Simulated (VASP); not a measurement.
Computed with r2SCAN meta-GGA, VASP's PBE PAW potentials (set 64) (plane waves; VASP).

VASP input:

POSCAR:
```
Ta
1
    0.0000000000     2.1048562144     2.1048562144
    2.1048562144    -0.0000000000     2.1048562144
    2.1048562144     2.1048562144     0.0000000000
Ta
1
Direct
  0.0000000000   0.0000000000   0.0000000000
```

**INCAR**
```
SYSTEM = Ta
PREC = Accurate
ENCUT = 400
EDIFF = 1E-6
NELM = 100
ALGO = Normal
LREAL = .FALSE.
LASPH = .TRUE.
ISMEAR = 1
SIGMA = 0.1
METAGGA = R2SCAN
LMIXTAU = .TRUE.
LMAXMIX = 6
LWAVE = .FALSE.
LCHARG = .FALSE.
IBRION = 2
ISIF = 3
NSW = 60
EDIFFG = -0.01
```

File KPOINTS:
```
Automatic mesh
0
Gamma
13 13 13
0 0 0
```

POTCAR, in this order: Ta_pv (PBE.64 set). Program: vasp_std.

Output

File OSZICAR:
```
       N       E                     dE             d eps       ncg     rms          rms(c)
DAV:   1     0.269262105056E+00    0.26926E+00   -0.59766E+03  1512   0.982E+02
DAV:   2    -0.511391546929E+02   -0.51408E+02   -0.50577E+02  2036   0.227E+02
DAV:   3    -0.516862421320E+02   -0.54709E+00   -0.54192E+00  1774   0.246E+01
DAV:   4    -0.516908665266E+02   -0.46244E-02   -0.45840E-02  1895   0.157E+00
DAV:   5    -0.516909123882E+02   -0.45862E-04   -0.45854E-04  1754   0.112E-01    0.133E+01
DAV:   6    -0.479508404629E+02    0.37401E+01   -0.14451E+00  1569   0.167E+01    0.524E+00
DAV:   7    -0.483804288346E+02   -0.42959E+00   -0.27452E-01  1518   0.639E+00    0.142E+00
DAV:   8    -0.480502221792E+02    0.33021E+00   -0.36162E-01  1541   0.711E+00    0.671E-01
DAV:   9    -0.482912324319E+02   -0.24101E+00   -0.10895E-01  1558   0.215E+00    0.482E-01
DAV:  10    -0.483309340586E+02   -0.39702E-01   -0.42695E-03  1571   0.738E-01    0.392E-01
DAV:  11    -0.483447811955E+02   -0.13847E-01   -0.11970E-02  1534   0.129E+00    0.109E-01
DAV:  12    -0.483464738036E+02   -0.16926E-02   -0.11020E-03  1515   0.419E-01    0.413E-02
DAV:  13    -0.483461667913E+02    0.30701E-03   -0.23635E-04  1548   0.146E-01    0.381E-02
DAV:  14    -0.483461553485E+02    0.11443E-04   -0.65567E-06  1952   0.298E-02    0.289E-02
DAV:  15    -0.483461542222E+02    0.11263E-05   -0.39820E-07   790   0.835E-03    0.259E-02
DAV:  16    -0.483461390190E+02    0.15203E-04   -0.16045E-05  1563   0.431E-02    0.487E-03
DAV:  17    -0.483461389411E+02    0.77905E-07   -0.29109E-07   762   0.686E-03
   1 F= -.48346139E+02 E0= -.48346113E+02  d E =-.483461E+02
       N       E                     dE             d eps       ncg     rms          rms(c)
DAV:   1    -0.483462456219E+02   -0.10660E-03   -0.44576E-03  1536   0.995E-01    0.101E-01
DAV:   2    -0.483461309124E+02    0.11471E-03   -0.16012E-04  1537   0.158E-01    0.341E-02
DAV:   3    -0.483461113244E+02    0.19588E-04   -0.98691E-05  1541   0.119E-01    0.137E-02
DAV:   4    -0.483460890475E+02    0.22277E-04   -0.29291E-05  1550   0.634E-02    0.573E-03
DAV:   5    -0.483461188518E+02   -0.29804E-04   -0.12162E-05  1529   0.426E-02    0.147E-03
DAV:   6    -0.483461165116E+02    0.23402E-05   -0.48948E-07   773   0.927E-03    0.112E-03
DAV:   7    -0.483461182579E+02   -0.17463E-05   -0.15193E-07   756   0.498E-03    0.374E-04
DAV:   8    -0.483461178234E+02    0.43446E-06   -0.13938E-08   756   0.124E-03
   2 F= -.48346118E+02 E0= -.48346086E+02  d E =0.211177E-04
       N       E                     dE             d eps       ncg     rms          rms(c)
DAV:   1    -0.483462241835E+02   -0.10593E-03   -0.30276E-03  1536   0.820E-01    0.821E-02
DAV:   2    -0.483461537808E+02    0.70403E-04   -0.10574E-04  1538   0.128E-01    0.279E-02
DAV:   3    -0.483461337840E+02    0.19997E-04   -0.64449E-05  1537   0.957E-02    0.108E-02
DAV:   4    -0.483461249173E+02    0.88667E-05   -0.20394E-05  1545   0.530E-02    0.479E-03
DAV:   5    -0.483461371207E+02   -0.12203E-04   -0.87216E-06  1527   0.361E-02    0.116E-03
DAV:   6    -0.483461392281E+02   -0.21074E-05   -0.33646E-07   759   0.771E-03    0.886E-04
DAV:   7    -0.483461381748E+02    0.10533E-05   -0.96769E-08   756   0.403E-03    0.273E-04
DAV:   8    -0.483461385697E+02   -0.39490E-06   -0.97695E-09   756   0.104E-03
   3 F= -.48346139E+02 E0= -.48346111E+02  d E =0.371421E-06
```

**OUTCAR**
```
------------------------ aborting loop because EDIFF is reached ----------------------------------------
  FORCE on cell =-STRESS in cart. coord.  units (eV):
  Direction    XX          YY          ZZ          XY          YZ          ZX
  --------------------------------------------------------------------------------------
  Total        0.0033492      0.0033492      0.0033492      0.0000000      0.0000000     -0.0000000
  in kB        0.2877806      0.2877806      0.2877806      0.0000000      0.0000000     -0.0000000
  external PRESSURE =       0.2877806 kB  Pullay stress =       0.0000000 kB
  volume of cell :       18.65
      direct lattice vectors                 reciprocal lattice vectors
     0.000000000  2.104674977  2.104674977    -0.237566373  0.237566373  0.237566373
     2.104674977 -0.000000000  2.104674977     0.237566373 -0.237566373  0.237566373
     2.104674977  2.104674977  0.000000000     0.237566373  0.237566373 -0.237566373
 POSITION                                       TOTAL-FORCE (eV/Angst)
 -----------------------------------------------------------------------------------
      0.00000      0.00000      0.00000         0.000000      0.000000      0.000000
 -----------------------------------------------------------------------------------
    total drift:                               -0.000000     -0.000000     -0.000000
  FREE ENERGIE OF THE ION-ELECTRON SYSTEM (eV)
  ---------------------------------------------------
  free  energy   TOTEN  =       -48.3461385697 eV

  energy  without entropy=      -48.3460572080  energy(sigma->0) =      -48.34611145

 reached required accuracy - stopping structural energy minimisation
```
(Selected blocks of OUTCAR.)

**CONTCAR**
```
Ta
   1.00000000000000
     0.0000000000000000    2.1046749774397679    2.1046749774397679
     2.1046749774397679   -0.0000000000000000    2.1046749774397679
     2.1046749774397679    2.1046749774397679    0.0000000000000000
  Ta
     1
Direct
     0.0000000000000000    0.0000000000000000    0.0000000000000000
```

File OUTCAR:
```
 val. band max:        5.4119666544   @ k =   0.3846   0.1538   0.0000

 cond. band min:       5.5207661335   @ k =  -0.1538   0.2308   0.0769


 Fermi energy:         5.4328907310

 k-point     1 :       0.0000    0.0000    0.0000
  band No.  band energies     occupation
      1     -29.3369      2.00000
      2     -29.3369      2.00000
      3     -29.3369      2.00000
      4      -3.1411      2.00000
      5       5.9639     -0.00000
      6       5.9639     -0.00000
      7       5.9639     -0.00000
      8       9.2449      0.00000
      9       9.2449      0.00000

 k-point     2 :       0.0769    0.0000    0.0000
  band No.  band energies     occupation
      1     -29.4042      2.00000
      2     -29.3453      2.00000
      3     -29.3452      2.00000
      4      -2.8921      2.00000
      5       5.7421     -0.00011
      6       6.0804     -0.00000
      7       6.0804     -0.00000
      8       9.1306      0.00000
      9       9.1306      0.00000

 k-point     3 :       0.1538    0.0000    0.0000
  band No.  band energies     occupation
      1     -29.5874      2.00000
      2     -29.3684      2.00000
      3     -29.3684      2.00000
      4      -2.1927      2.00000
      5       5.2322      2.01562
      6       6.3376     -0.00000
      7       6.3376     -0.00000
      8       8.9483      0.00000
      9       8.9483      0.00000

 k-point     4 :       0.2308    0.0000    0.0000
  band No.  band energies     occupation
      1     -29.8380      2.00000
      2     -29.4009      2.00000
      3     -29.4009      2.00000
      4      -1.2010      2.00000
      5       4.7613      2.00000
      6       6.4467     -0.00000
      7       6.4467     -0.00000
      8       9.1117      0.00000
      9       9.1117      0.00000

 k-point     5 :       0.3077    0.0000    0.0000
  band No.  band energies     occupation
      1     -30.0948      2.00000
      2     -29.4351      2.00000
      3     -29.4351      2.00000
...
```

Unless said otherwise, spin-orbit coupling is left out, though it shifts the bands of the heavy elements here.

The structure comes from a computed database's Ta entry (Fm-3m); how it stands against other phases isn't given here. This run relaxes it. Symmetry was kept, so distortions that lower it aren't found. The start is the result of an earlier pass.
